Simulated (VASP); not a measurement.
Level of theory: PBEsol GGA, VASP's PBE PAW potentials (set 64) (plane waves; VASP). For the alloy's cell: Run with 400 eV cut-off, 8×8×2 Γ-centred mesh, tetrahedra with Blöchl corrections, potentials In_d P Ga_d.

```csv
end member,E (eV/atom),V (Å³/atom),gap (eV)
GaP (zinc blende),-4.9607,20.04,1.45
InP (zinc blende),-4.5780,25.38,0.57
```

An ordered cell with a fraction 0.75 of the second end member relaxes to

```
CELL_PARAMETERS angstrom
      0.00000     2.88526     2.88526
      2.88526     0.00000     2.88526
     11.54631    11.54631    -0.00529
ATOMIC_POSITIONS crystal
  In 0.00995 0.00995 0.99254
  In 0.00024 0.00024 0.24982
  In 0.99100 0.99100 0.50675
  P  0.25367 0.25367 0.05975
  P  0.24435 0.24435 0.31674
  P  0.23559 0.23559 0.57331
  P  0.26470 0.26470 0.80148
  Ga 0.00051 0.00051 0.74962
```

Unless said otherwise, spin-orbit coupling is left out, though it shifts the bands of the heavy elements here.

Q: Work out the deviation from a linear volume from the cell above, and estimate the mixing energy and the gap.

A: Its energy is -4.6462 eV/atom, so the mixing energy is 27 meV/atom. The volume of 24.04 Å³/atom is within 0.1 % of the linear mean. The gap is 0.49 eV against a linear mean of 0.79 eV, a bowing parameter of 1.6 eV for this ordering. This is the bowing of the smallest gap, which is indirect in GaP but direct at Γ in InP and in this cell, so it isn't the bowing of the direct gap.
